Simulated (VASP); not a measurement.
Consider the following.

```
AlB2
1.0
    1.48371    -2.56987     0.00000
    1.48371     2.56987     0.00000
    0.00000     0.00000     3.21553
Al B
1 2
Cartesian
  0.00000   0.00000   0.00000
  1.48371   0.85662   1.60777
  1.48371  -0.85662   1.60777
```

Computed with PBE GGA, VASP's PBE PAW potentials (set 64) (plane waves; VASP 6.6.1). Numerical set-up: 620 eV cut-off, 12×12×10 Γ-centred mesh, first-order Methfessel-Paxton smearing of 0.10 eV, potentials Al B.

Energy and stress use the plane-wave basis of the starting cell.

**Question.** The ions, cell shape and volume at an external pressure of 20.0 GPa are relaxed. What does this cell relax into?

**Answer.** 
```
AlB2
1.0
    1.46590    -2.53901     0.00000
    1.46590     2.53901     0.00000
    0.00000     0.00000     3.15441
Al B
1 2
Cartesian
  0.00000   0.00000   3.15441
  1.46590   0.84634   1.57721
  1.46590  -0.84634   1.57721
```
Space group P6/mmm (191), at a tolerance of 0.03 Å.

**Question.** How do energy and volume change from the first to the last step?

**Answer.** The energy (σ→0) changes by +32.0 meV/atom and the volume by -4.2 %, in 5 ionic steps.

The compound is AlB2 in the AlB2 type structure. This run relaxes it under an external pressure of 20 GPa. Symmetry was kept, so distortions that lower it aren't found. The electron count is odd and the run is not spin-polarised, which forces a metal.
